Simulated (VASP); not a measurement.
Computed with PBE GGA, VASP's PBE PAW potentials (set 64) (plane waves; VASP 6.6.1).

A VASP calculation is set up with these files.

File POSCAR:
```
Ga32Sb31
1
   12.4495035576    -0.0000000000    -0.0000000000
   -0.0000000000    12.4495035576     0.0000000000
    0.0000000000     0.0000000000    12.4495035576
Ga Sb
32 31
Direct
  0.5000000000   0.0000000000   0.0000000000
  0.7500000000   0.2500000000   0.0000000000
  0.7500000000   0.0000000000   0.2500000000
  0.0000000000   0.0000000000   0.0000000000
  0.2500000000   0.2500000000   0.0000000000
  0.5000000000   0.5000000000   0.0000000000
  0.7500000000   0.7500000000   0.0000000000
  0.2500000000   0.0000000000   0.2500000000
  0.4980090000   0.2464700000   0.2535020000
  0.7503820000   0.5038300000   0.2532570000
  0.5000000000   0.0000000000   0.5000000000
  0.7536540000   0.2539560000   0.4983730000
  0.7500000000   0.0000000000   0.7500000000
  0.0000000000   0.5000000000   0.0000000000
  0.2500000000   0.7500000000   0.0000000000
  0.0000000000   0.2500000000   0.2500000000
  0.2500000000   0.5000000000   0.2500000000
  0.5000000000   0.7500000000   0.2500000000
  0.0000000000   0.0000000000   0.5000000000
  0.2500000000   0.2500000000   0.5000000000
  0.5009950000   0.5038390000   0.5013570000
  0.7500000000   0.7500000000   0.5000000000
  0.2500000000   0.0000000000   0.7500000000
  0.5000000000   0.2500000000   0.7500000000
  0.7500000000   0.5000000000   0.7500000000
  0.0000000000   0.7500000000   0.2500000000
  0.0000000000   0.5000000000   0.5000000000
  0.2500000000   0.7500000000   0.5000000000
  0.0000000000   0.2500000000   0.7500000000
  0.2500000000   0.5000000000   0.7500000000
  0.5000000000   0.7500000000   0.7500000000
  0.0000000000   0.7500000000   0.7500000000
  0.6250000000   0.1250000000   0.1250000000
  0.8750000000   0.3750000000   0.1250000000
  0.8750000000   0.1250000000   0.3750000000
  0.1250000000   0.1250000000   0.1250000000
  0.3750000000   0.3750000000   0.1250000000
  0.6250000000   0.6250000000   0.1250000000
  0.8750000000   0.8750000000   0.1250000000
  0.3750000000   0.1250000000   0.3750000000
  0.8750000000   0.6250000000   0.3750000000
  0.6250000000   0.1250000000   0.6250000000
  0.8750000000   0.3750000000   0.6250000000
  0.8750000000   0.1250000000   0.8750000000
  0.1250000000   0.6250000000   0.1250000000
  0.3750000000   0.8750000000   0.1250000000
  0.1250000000   0.3750000000   0.3750000000
  0.3750000000   0.6250000000   0.3750000000
  0.6250000000   0.8750000000   0.3750000000
  0.1250000000   0.1250000000   0.6250000000
  0.3750000000   0.3750000000   0.6250000000
  0.6250000000   0.6250000000   0.6250000000
  0.8750000000   0.8750000000   0.6250000000
  0.3750000000   0.1250000000   0.8750000000
  0.6250000000   0.3750000000   0.8750000000
  0.8750000000   0.6250000000   0.8750000000
  0.1250000000   0.8750000000   0.3750000000
  0.1250000000   0.6250000000   0.6250000000
  0.3750000000   0.8750000000   0.6250000000
  0.1250000000   0.3750000000   0.8750000000
  0.3750000000   0.6250000000   0.8750000000
  0.6250000000   0.8750000000   0.8750000000
  0.1250000000   0.8750000000   0.8750000000
```

### INCAR
```
SYSTEM=Ga32Sb31
PREC=Normal; ENCUT=400; LREAL=Auto
LASPH=.True.; ISYM=0; NELECT=253.0
EDIFF=1E-5; NELM=100; NELMIN=4
ALGO=Fast; LMAXMIX=4
ISMEAR=0; SIGMA=0.05
GGA=PE
ISPIN=2; MAGMOM=63*0.0476; NUPDOWN=3
IBRION=2; NSW=60; ISIF=2
EDIFFG=-0.03
LWAVE=.False.; LCHARG=.False.; LORBIT=10
```

KPOINTS:
```
Automatic mesh
0
Gamma
1 1 1
0 0 0
```

POTCAR, in this order: Ga Sb (PBE.64 set). Program: vasp_gam.

Output of the run:

File OUTCAR:
```
 ion  position               nearest neighbor table
   1  0.500  0.000  0.000-  33 2.70  46 2.70  54 2.70  62 2.70
   2  0.750  0.250  0.000-  33 2.70  34 2.70  44 2.70  55 2.70
   3  0.750  0.000  0.250-  33 2.70  35 2.70  39 2.70  49 2.70
   4  0.000  0.000  0.000-  36 2.70  39 2.70  44 2.70  63 2.70
   5  0.250  0.250  0.000-  36 2.70  37 2.70  54 2.70  60 2.70
   6  0.500  0.500  0.000-  37 2.70  38 2.70  55 2.70  61 2.70
   7  0.750  0.750  0.000-  38 2.70  39 2.70  56 2.70  62 2.70
   8  0.250  0.000  0.250-  36 2.70  40 2.70  46 2.70  57 2.70
   9  0.498  0.246  0.254-  40 2.63  33 2.71  37 2.73
  10  0.750  0.504  0.253-  41 2.64  38 2.69  34 2.74
  11  0.500  0.000  0.500-  40 2.70  42 2.70  49 2.70  59 2.70
  12  0.754  0.254  0.498-  43 2.65  35 2.69  42 2.76
  13  0.750  0.000  0.750-  42 2.70  44 2.70  53 2.70  62 2.70
  14  0.000  0.500  0.000-  34 2.70  45 2.70  56 2.70  60 2.70
  15  0.250  0.750  0.000-  45 2.70  46 2.70  61 2.70  63 2.70
  16  0.000  0.250  0.250-  34 2.70  35 2.70  36 2.70  47 2.70
  17  0.250  0.500  0.250-  37 2.70  45 2.70  47 2.70  48 2.70
  18  0.500  0.750  0.250-  38 2.70  46 2.70  48 2.70  49 2.70
  19  0.000  0.000  0.500-  35 2.70  50 2.70  53 2.70  57 2.70
  20  0.250  0.250  0.500-  40 2.70  47 2.70  50 2.70  51 2.70
  21  0.501  0.504  0.501-  52 2.65  48 2.69  51 2.72
  22  0.750  0.750  0.500-  41 2.70  49 2.70  52 2.70  53 2.70
  23  0.250  0.000  0.750-  50 2.70  54 2.70  59 2.70  63 2.70
  24  0.500  0.250  0.750-  42 2.70  51 2.70  54 2.70  55 2.70
...
```

OSZICAR:
```
       N       E                     dE             d eps       ncg     rms          rms(c)
DAV:   1     0.163327929063E+04    0.16333E+04   -0.80832E+04   636   0.107E+03
DAV:   2    -0.114179161511E+02   -0.16447E+04   -0.15832E+04   801   0.194E+02
DAV:   3    -0.212301731646E+03   -0.20088E+03   -0.19228E+03   760   0.737E+01
DAV:   4    -0.219579503112E+03   -0.72778E+01   -0.71932E+01   744   0.144E+01
DAV:   5    -0.219749535154E+03   -0.17003E+00   -0.16922E+00   848   0.242E+00    0.199E+01
RMM:   6    -0.217492768014E+03    0.22568E+01   -0.20387E+00   637   0.220E+00    0.119E+01
RMM:   7    -0.216926408771E+03    0.56636E+00   -0.30148E+00   639   0.292E+00    0.162E+00
RMM:   8    -0.216940374393E+03   -0.13966E-01   -0.28404E-01   644   0.111E+00    0.105E+00
RMM:   9    -0.216950897734E+03   -0.10523E-01   -0.59357E-02   640   0.524E-01    0.656E-01
RMM:  10    -0.216957813521E+03   -0.69158E-02   -0.29534E-02   645   0.332E-01    0.189E-01
RMM:  11    -0.216959364428E+03   -0.15509E-02   -0.86030E-03   651   0.178E-01    0.905E-02
RMM:  12    -0.216959226878E+03    0.13755E-03   -0.15374E-03   645   0.825E-02    0.596E-02
RMM:  13    -0.216959485322E+03   -0.25844E-03   -0.69722E-04   668   0.527E-02    0.196E-02
RMM:  14    -0.216959490541E+03   -0.52190E-05   -0.13218E-04   656   0.227E-02    0.118E-02
RMM:  15    -0.216959494089E+03   -0.35484E-05   -0.38091E-05   466   0.106E-02
   1 F= -.21695949E+03 E0= -.21693893E+03  d E =-.216959E+03  mag=     3.0000
       N       E                     dE             d eps       ncg     rms          rms(c)
DAV:   1    -0.217036103301E+03   -0.76613E-01   -0.12174E+00   696   0.206E+00    0.479E-01
RMM:   2    -0.217043787462E+03   -0.76842E-02   -0.96394E-02   637   0.511E-01    0.144E-01
RMM:   3    -0.217045165315E+03   -0.13779E-02   -0.14485E-02   657   0.210E-01    0.592E-02
RMM:   4    -0.217045387181E+03   -0.22187E-03   -0.25184E-03   696   0.867E-02    0.479E-02
RMM:   5    -0.217045405089E+03   -0.17908E-04   -0.44683E-04   661   0.422E-02    0.211E-02
RMM:   6    -0.217045417017E+03   -0.11928E-04   -0.98446E-05   621   0.201E-02    0.906E-03
RMM:   7    -0.217045417081E+03   -0.63816E-07   -0.20753E-05   406   0.889E-03
   2 F= -.21704542E+03 E0= -.21702501E+03  d E =-.859230E-01  mag=     3.0000
       N       E                     dE             d eps       ncg     rms          rms(c)
DAV:   1    -0.217058935572E+03   -0.13519E-01   -0.12167E+00   680   0.206E+00    0.476E-01
RMM:   2    -0.217066480033E+03   -0.75445E-02   -0.95298E-02   636   0.510E-01    0.143E-01
RMM:   3    -0.217067839435E+03   -0.13594E-02   -0.14348E-02   655   0.210E-01    0.590E-02
RMM:   4    -0.217068063607E+03   -0.22417E-03   -0.25135E-03   698   0.868E-02    0.480E-02
RMM:   5    -0.217068081197E+03   -0.17590E-04   -0.43174E-04   658   0.421E-02    0.198E-02
RMM:   6    -0.217068093765E+03   -0.12568E-04   -0.99664E-05   617   0.204E-02    0.890E-03
RMM:   7    -0.217068093568E+03    0.19716E-06   -0.20217E-05   403   0.899E-03
   3 F= -.21706809E+03 E0= -.21704789E+03  d E =-.108599E+00  mag=     3.0000
       N       E                     dE             d eps       ncg     rms          rms(c)
DAV:   1    -0.217068763160E+03   -0.66939E-03   -0.33569E-02   680   0.341E-01    0.781E-02
RMM:   2    -0.217068962644E+03   -0.19948E-03   -0.25647E-03   636   0.836E-02    0.235E-02
RMM:   3    -0.217068998381E+03   -0.35737E-04   -0.38018E-04   648   0.342E-02    0.947E-03
RMM:   4    -0.217069003991E+03   -0.56095E-05   -0.64329E-05   526   0.140E-02
   4 F= -.21706900E+03 E0= -.21704876E+03  d E =-.109510E+00  mag=     3.0000
       N       E                     dE             d eps       ncg     rms          rms(c)
DAV:   1    -0.217075353548E+03   -0.63552E-02   -0.85829E-02   664   0.576E-01    0.149E-01
RMM:   2    -0.217075690955E+03   -0.33741E-03   -0.60283E-03   636   0.133E-01    0.434E-02
RMM:   3    -0.217075762416E+03   -0.71461E-04   -0.10216E-03   647   0.560E-02    0.206E-02
RMM:   4    -0.217075776572E+03   -0.14156E-04   -0.18617E-04   700   0.240E-02    0.170E-02
RMM:   5    -0.217075777639E+03   -0.10675E-05   -0.28447E-05   421   0.110E-02
   5 F= -.21707578E+03 E0= -.21705543E+03  d E =-.677365E-02  mag=     3.0000
       N       E                     dE             d eps       ncg     rms          rms(c)
DAV:   1    -0.217077450846E+03   -0.16743E-02   -0.83033E-02   704   0.566E-01    0.148E-01
RMM:   2    -0.217077770882E+03   -0.32004E-03   -0.58643E-03   636   0.131E-01    0.430E-02
RMM:   3    -0.217077842711E+03   -0.71829E-04   -0.10165E-03   647   0.556E-02    0.206E-02
RMM:   4    -0.217077857201E+03   -0.14490E-04   -0.18488E-04   701   0.240E-02    0.168E-02
RMM:   5    -0.217077858588E+03   -0.13868E-05   -0.30018E-05   423   0.113E-02
   6 F= -.21707786E+03 E0= -.21705739E+03  d E =-.885460E-02  mag=     3.0000
       N       E                     dE             d eps       ncg     rms          rms(c)
DAV:   1    -0.217078922316E+03   -0.10651E-02   -0.22489E-02   696   0.284E-01    0.637E-02
RMM:   2    -0.217079032153E+03   -0.10984E-03   -0.14271E-03   636   0.649E-02    0.195E-02
RMM:   3    -0.217079052505E+03   -0.20352E-04   -0.22597E-04   654   0.270E-02    0.913E-03
RMM:   4    -0.217079055494E+03   -0.29887E-05   -0.36606E-05   445   0.112E-02
   7 F= -.21707906E+03 E0= -.21705854E+03  d E =-.119691E-02  mag=     3.0000
```

File OUTCAR:
```
------------------------ aborting loop because EDIFF is reached ----------------------------------------
  FORCE on cell =-STRESS in cart. coord.  units (eV):
  Direction    XX          YY          ZZ          XY          YZ          ZX
  --------------------------------------------------------------------------------------
  Total       28.9878557     29.0637404     28.8278926      0.0853560      0.1653646     -0.1135054
  in kB       24.0696942     24.1327041     23.9368708      0.0708742      0.1373084     -0.0942478
  external PRESSURE =      24.0464230 kB  Pullay stress =       0.0000000 kB
  volume of cell :     1929.55
      direct lattice vectors                 reciprocal lattice vectors
    12.449503558  0.000000000  0.000000000     0.080324488  0.000000000  0.000000000
     0.000000000 12.449503558  0.000000000     0.000000000  0.080324488  0.000000000
     0.000000000  0.000000000 12.449503558     0.000000000  0.000000000  0.080324488
  FREE ENERGIE OF THE ION-ELECTRON SYSTEM (eV)
  ---------------------------------------------------
  free  energy   TOTEN  =      -217.0790554935 eV

  energy  without entropy=     -217.0380184991  energy(sigma->0) =     -217.05853700

 total charge

# of ion       s       p       d       tot
------------------------------------------
    1        1.120   1.063   0.083   2.266
    2        1.115   1.087   0.085   2.287
    3        1.115   1.089   0.086   2.290
    4        1.117   1.078   0.085   2.279
    5        1.121   1.062   0.083   2.266
    6        1.115   1.087   0.086   2.288
    7        1.121   1.062   0.083   2.266
    8        1.120   1.065   0.083   2.268
    9        1.184   0.892   0.061   2.137
   10        1.184   0.890   0.061   2.135
   11        1.115   1.089   0.086   2.289
   12        1.185   0.886   0.061   2.132
   13        1.120   1.061   0.083   2.265
   14        1.121   1.062   0.083   2.265
   15        1.117   1.077   0.085   2.279
   16        1.115   1.090   0.086   2.290
   17        1.115   1.089   0.086   2.289
   18        1.115   1.091   0.086   2.292
   19        1.120   1.063   0.083   2.267
   20        1.115   1.089   0.086   2.290
   21        1.183   0.894   0.061   2.138
   22        1.115   1.092   0.086   2.293
   23        1.117   1.077   0.085   2.279
   24        1.115   1.087   0.086   2.287
   25        1.115   1.091   0.086   2.291
   26        1.121   1.064   0.083   2.268
   27        1.115   1.092   0.086   2.293
   28        1.121   1.063   0.083   2.267
   29        1.121   1.064   0.083   2.267
   30        1.121   1.062   0.083   2.266
   31        1.121   1.064   0.083   2.268
   32        1.117   1.076   0.085   2.278
   33        1.141   1.325   0.023   2.489
   34        1.141   1.324   0.023   2.489
   35        1.141   1.325   0.023   2.489
   36        1.137   1.338   0.024   2.498
   37        1.141   1.325   0.023   2.490
   38        1.141   1.325   0.023   2.489
   39        1.137   1.338   0.024   2.498
   40        1.141   1.325   0.023   2.490
   41        1.141   1.326   0.023   2.490
   42        1.141   1.324   0.023   2.489
   43        1.142   1.325   0.023   2.489
   44        1.137   1.338   0.023   2.498
   45        1.137   1.338   0.024   2.498
   46        1.137   1.338   0.024   2.499
   47        1.133   1.345   0.024   2.502
   48        1.141   1.326   0.023   2.490
   49        1.133   1.346   0.024   2.502
   50        1.137   1.338   0.024   2.499
   51        1.141   1.325   0.023   2.489
   52        1.141   1.325   0.023   2.490
   53        1.137   1.339   0.024   2.499
   54        1.137   1.338   0.023   2.498
   55        1.133   1.345   0.024   2.502
   56        1.136   1.339   0.024   2.499
   57        1.144   1.314   0.023   2.480
   58        1.137   1.339   0.024   2.499
   59        1.137   1.338   0.024   2.499
   60        1.144   1.313   0.023   2.479
   61        1.137   1.338   0.024   2.498
   62        1.144   1.313   0.023   2.479
   63        1.133   1.342   0.024   2.499
--------------------------------------------------
tot         71.326  74.973   3.334 149.633

 magnetization (x)

# of ion       s       p       d       tot
------------------------------------------
    1        0.018   0.008   0.001   0.026
    2        0.041   0.006   0.001   0.048
    3        0.041   0.006   0.001   0.048
    4        0.034   0.004   0.001   0.039
    5        0.018   0.007   0.001   0.026
    6        0.041   0.006   0.001   0.048
    7        0.018   0.008   0.001   0.026
    8        0.018   0.008   0.001   0.026
    9        0.026   0.020   0.000   0.047
   10        0.026   0.020   0.000   0.047
   11        0.041   0.006   0.001   0.048
   12        0.027   0.020   0.000   0.048
   13        0.017   0.008   0.001   0.026
   14        0.018   0.008   0.001   0.026
   15        0.034   0.005   0.001   0.040
   16        0.041   0.006   0.001   0.048
   17        0.041   0.006   0.001   0.048
   18        0.041   0.006   0.001   0.048
...
```
(Selected blocks of OUTCAR.)

CONTCAR:
```
Ga32Sb31
   1.00000000000000
    12.4495035575999999    0.0000000000000000    0.0000000000000000
     0.0000000000000000   12.4495035575999999    0.0000000000000000
     0.0000000000000000    0.0000000000000000   12.4495035575999999
  Ga              Sb
    32    31
Direct
     0.4982678216617301    0.0004128678651634    0.0004169336536036
     0.7497210330082639    0.2506109914869302    0.9996061378589095
     0.7496879300677630    0.9992010191780916    0.2502806221616072
     0.0003291149996315    0.9996629352126545    0.9996582506269336
     0.2504889884915794    0.2482863311635264    0.0004620452974580
     0.5002609171673695    0.4994084829476521    0.9994400261968701
     0.7517695393657586    0.7496382891724472    0.0003455922317768
     0.2500084190340711    0.0000320625037180    0.2480495819598741
     0.4989921137470718    0.2485488013777989    0.2507783623691307
     0.7502532241994768    0.5013659425300445    0.2510919746848572
     0.5009083100327223    0.9992051883711776    0.5003417857739324
     0.7508079468556558    0.2515945164011678    0.4989128432426506
     0.7515495227040591    0.0006653935684563    0.7493703140423873
     0.9994348846697372    0.5016137649401455    0.0005447334835384
     0.2496528422610960    0.7503089830683889    0.9996597455517366
     0.0007290498120551    0.2504689510067997    0.2499601292313041
     0.2492820172397341    0.4994259781651630    0.2501925573521376
     0.5002897404114454    0.7509867582481566    0.2501886884668326
     0.9996475921647734    0.0003758664273943    0.5017542322185419
     0.2490018984526660    0.2506953071056331    0.5000204505075826
     0.4996646746133180    0.5018077135560164    0.5010025862256887
     0.7497904978018841    0.7514048374617277    0.4997778471545587
     0.2496808264181659    0.9996479250715106    0.7503502439512363
     0.5006382428836591    0.2500792076318202    0.7504184387472632
     0.7497870907615843    0.4996409380683756    0.7512239790700531
     0.9998950677621369    0.7498830998805905    0.2480767264700801
     0.0013561651333149    0.4997592283615521    0.4998892119782237
     0.2503425007733238    0.7496927178584604    0.5017747429198015
     0.9998026191301925    0.2480312763673139    0.7498612437960855
     0.2504373066883457    0.5016698137156979    0.7495915071758904
     0.4980753343326069    0.7498191611412077    0.7499038185880855
     0.0003278343329139    0.7503179265517029    0.7503241156240044
     0.6265123534516028    0.1257791856287027    0.1259928385443869
     0.8736701794041614    0.3740998547175593    0.1264776871001065
     0.8746367827896189    0.1256917533957978    0.3730349672586184
     0.1248309598335548    0.1250293503762772    0.1248625922230693
     0.3760798914490875    0.3762148711100382    0.1262506309258266
     0.6231956896781397    0.6244704038239918    0.1258516010403347
     0.8750014491489156    0.8752100095212398    0.1249471356368089
     0.3748166387561851    0.1247564882074430    0.3775619141368049
     0.8750317133363121    0.6250913852023890    0.3774391110875113
     0.6243931933260005    0.1267583238634331    0.6233695571081360
     0.8749144498949338    0.3772142086085241    0.6247991047982455
     0.8749022690143132    0.1250225433932214    0.8753152191753228
     0.1251982486033186    0.6249367037109667    0.1249296341718369
     0.3749289769604474    0.8748951303952774    0.1248972456201028
     0.1249509364464053    0.3749734588771806    0.3749178486741153
     0.3755554269202669    0.6246692102883600    0.3730147638033784
     0.6249585418631960    0.8750586804307761    0.3749838648561251
     0.1251604773173621    0.1249970518353404    0.6250911145000999
     0.3761343414426405    0.3736689241253148    0.6240545292220657
     0.6272561478227374    0.6249708126402495    0.6249266936346116
     0.8750515231380861    0.8750725090513116    0.6251262754441256
     0.3750370273342244    0.1250031624814861    0.8747638137989718
     0.6249168612974075    0.3748997895107727    0.8750274956070094
     0.8750620578351819    0.6250229031415788    0.8749575486829021
     0.1249694079343184    0.8750239085328116    0.3750043018032708
     0.1250170281434912    0.6250972813512203    0.6250937353705771
     0.3750270385541601    0.8751934975946670    0.6251213284871765
     0.1250301398346154    0.3749763615622985    0.8750963629204698
     0.3749525413642047    0.6249001297866748    0.8753042043517238
     0.6249975487019050    0.8751314930711243    0.8750132934971921
     0.1249690914251045    0.8750033373574907    0.8749931179064322
```

The cell is charged, with a uniform compensating background. The supercell is sampled at Γ alone, which is coarse: total energies, pressure and levels can be off, energies of defects by several tenths of an eV.

The cell is a supercell with a defect, built from GaSb (zinc blende): vac_Sb, charge -2. NUPDOWN=3 holds it in a high-spin state with three unpaired electrons. This isn't the ground state: the lowest empty spin-down level (3.31 eV) lies below the highest filled spin-up level (3.62 eV). The energy and relaxed geometry belong to this imposed state.
